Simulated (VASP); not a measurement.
Consider the following.

```
CELL_PARAMETERS angstrom
      4.65834     0.00000     0.00000
      0.00000     4.65834     0.00000
      0.00000     0.00000     4.65834
ATOMIC_POSITIONS crystal
  Si 0.16089 0.33911 0.66089
  Si 0.66089 0.16089 0.33911
  Si 0.83911 0.83911 0.83911
  Si 0.33911 0.66089 0.16089
  Ru 0.86697 0.63303 0.36697
  Ru 0.36697 0.86697 0.63303
  Ru 0.13303 0.13303 0.13303
  Ru 0.63303 0.36697 0.86697
```

Level of theory: PBEsol GGA, VASP's PBE PAW potentials (set 64) (plane waves; VASP). Settings: 500 eV cut-off, 5×5×5 Γ-centred mesh, Gaussian smearing of 0.050 eV, potentials Si Ru_pv.

Question: The cell above is already compressed, at a pressure of about 5 GPa. Its ions, cell shape and volume are now relaxed at an external pressure of 10.0 GPa. Which structure does the run end with?

Answer: 
```
CELL_PARAMETERS angstrom
      4.62953     0.00000     0.00000
      0.00000     4.62953     0.00000
      0.00000     0.00000     4.62953
ATOMIC_POSITIONS crystal
  Si 0.16018 0.33982 0.66018
  Si 0.66018 0.16018 0.33982
  Si 0.83982 0.83982 0.83982
  Si 0.33982 0.66018 0.16018
  Ru 0.86563 0.63437 0.36563
  Ru 0.36563 0.86563 0.63437
  Ru 0.13437 0.13437 0.13437
  Ru 0.63437 0.36563 0.86563
```
Space group P2_13 (198), at a tolerance of 0.03 Å.

Question: How do energy and volume change from the first to the last step?

Answer: The energy (σ→0) changes by +10.9 meV/atom and the volume by -1.8 %, in 7 ionic steps.

The compound is RuSi in the B20 structure. This run relaxes it under an external pressure of 10 GPa. Symmetry was kept, so distortions that lower it aren't found.
